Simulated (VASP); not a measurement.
Here is the system:

```
CsBr
1.0
    4.38979     0.00000     0.00000
    0.00000     6.20810     0.00000
    0.00000     0.00000    30.86919
Cs Br
5 5
Direct
  0.00000   0.50000   0.29983
  0.00000   0.00000   0.39893
  0.00000   0.50000   0.50000
  0.00000   0.00000   0.60107
  0.00000   0.50000   0.70017
  0.50000   0.00000   0.29898
  0.50000   0.50000   0.39869
  0.50000   0.00000   0.50000
  0.50000   0.50000   0.60131
  0.50000   0.00000   0.70102
```

These are PBE GGA, VASP's PBE PAW potentials (set 64) (plane waves; VASP 6.6.1) values and carry that method's errors. Settings: PREC = Normal, 400 eV cut-off, 5×4×1 Γ-centred mesh, Gaussian smearing of 0.050 eV, potentials Cs_sv Br.

Unless said otherwise, spin-orbit coupling is left out, though it shifts the bands of the heavy elements here.

Problem. Estimate the energy per atom (σ→0), band gap (on the k-mesh) with the smallest direct gap where there is one.

Solution. 
| Quantity | Result |
|---|---|
| band gap (on the k-mesh) | 3.78 eV |
| smallest direct gap (on the k-mesh) | 3.78 eV |
| energy per atom (σ→0) | -2.969 eV/atom |

Only differences to runs with the same potentials and settings are physical.

The cell is a thin slab with vacuum, built from CsBr (CsCl type): (110) face.
